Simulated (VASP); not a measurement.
Computed with PBE GGA, VASP's PBE PAW potentials (set 64) (plane waves; VASP 6.6.1).

A VASP calculation is set up with these files.

File POSCAR:
```
ZnCu2GeS4
1
   -2.6764003863     2.6764004694     5.3299246824
    2.6764003863    -2.6764004694     5.3299246824
    2.6764004694     2.6764003863    -5.3299246824
Cu Zn Ge S
2 1 1 4
Direct
  1.0000000000   1.0000000000   0.0000000000
  0.7500000000   0.2500000000   0.5000000000
  0.2500000000   0.7500000000   0.5000000000
  0.5000000000   0.5000000000   0.0000000000
  0.6287213036   0.6198394112   0.4944222314
  0.1254171798   0.1342990722   0.5055777686
  0.3801605888   0.8745828202   0.0088818923
  0.8657009278   0.3712786964   0.9911181077
```

### INCAR
```
# general
SYSTEM  = ZnCu2GeS4
PREC    = Accurate
ENCUT   = 400
LREAL   = .FALSE.
LASPH   = .TRUE.

# electronic loop
EDIFF   = 1E-6
NELM    = 100
ALGO    = Normal
LMAXMIX = 4

# smearing
ISMEAR  = 0
SIGMA   = 0.05

# functional
GGA     = PE

# output
LWAVE   = .TRUE.
LCHARG  = .FALSE.
```

KPOINTS:
```
Automatic mesh
0
Gamma
4 4 4
0 0 0
```

POTCAR, in this order: Cu Zn Ge_d S (PBE.64 set). Program: vasp_std.

What VASP printed:

**OSZICAR**
```
       N       E                     dE             d eps       ncg     rms          rms(c)
DAV:   1     0.660080702359E+03    0.66008E+03   -0.27811E+04  1402   0.232E+03
DAV:   2     0.884190419008E+02   -0.57166E+03   -0.55457E+03  1212   0.632E+02
DAV:   3    -0.265850511132E+02   -0.11500E+03   -0.11268E+03  1525   0.208E+02
DAV:   4    -0.352610808117E+02   -0.86760E+01   -0.85669E+01  1629   0.625E+01
DAV:   5    -0.355996228472E+02   -0.33854E+00   -0.33773E+00  1704   0.130E+01    0.183E+01
DAV:   6    -0.354957668498E+02    0.10386E+00   -0.42057E+01  1880   0.104E+02    0.132E+01
DAV:   7    -0.330586883139E+02    0.24371E+01   -0.11705E+01  1640   0.891E+01    0.817E+00
DAV:   8    -0.334106257329E+02   -0.35194E+00   -0.52501E+00  1880   0.267E+01    0.431E+00
DAV:   9    -0.332360516801E+02    0.17457E+00   -0.17802E+00  1728   0.235E+01    0.886E-01
DAV:  10    -0.332305043130E+02    0.55474E-02   -0.13136E-01  1808   0.657E+00    0.275E-01
DAV:  11    -0.332320991651E+02   -0.15949E-02   -0.16559E-02  1957   0.155E+00    0.186E-01
DAV:  12    -0.332322614712E+02   -0.16231E-03   -0.21044E-03  1944   0.123E+00    0.824E-02
DAV:  13    -0.332323857799E+02   -0.12431E-03   -0.54910E-04  1778   0.379E-01    0.545E-02
DAV:  14    -0.332323718703E+02    0.13910E-04   -0.29876E-04  1856   0.356E-01    0.231E-02
DAV:  15    -0.332323777126E+02   -0.58422E-05   -0.60010E-05  1784   0.997E-02    0.761E-03
DAV:  16    -0.332323807653E+02   -0.30527E-05   -0.58275E-06  1480   0.275E-02    0.432E-03
DAV:  17    -0.332323811917E+02   -0.42644E-06   -0.96860E-07   920   0.155E-02
   1 F= -.33232381E+02 E0= -.33232381E+02  d E =-.732039E-15
```

File OUTCAR:
```
------------------------ aborting loop because EDIFF is reached ----------------------------------------
  FORCE on cell =-STRESS in cart. coord.  units (eV):
  Direction    XX          YY          ZZ          XY          YZ          ZX
  --------------------------------------------------------------------------------------
  Total       -0.0038707     -0.0038707     -0.1128514     -0.0000000      0.0000000      0.0000000
  in kB       -0.0406084     -0.0406084     -1.1839523     -0.0000000      0.0000000      0.0000000
  external PRESSURE =      -0.4217230 kB  Pullay stress =       0.0000000 kB
  volume of cell :      152.72
      direct lattice vectors                 reciprocal lattice vectors
    -2.676400386  2.676400469  5.329924682     0.000000003  0.186818084  0.093809956
     2.676400386 -2.676400469  5.329924682     0.186818084 -0.000000003  0.093809956
     2.676400469  2.676400386 -5.329924682     0.186818087  0.186818081  0.000000000
  FREE ENERGIE OF THE ION-ELECTRON SYSTEM (eV)
  ---------------------------------------------------
  free  energy   TOTEN  =       -33.2323811917 eV

  energy  without entropy=      -33.2323811917  energy(sigma->0) =      -33.23238119
```
(Selected blocks of OUTCAR.)

The structure was generated: ZnCu2GeS4 was put into the kesterite type (I-4), which need not be its known phase. It was relaxed first.
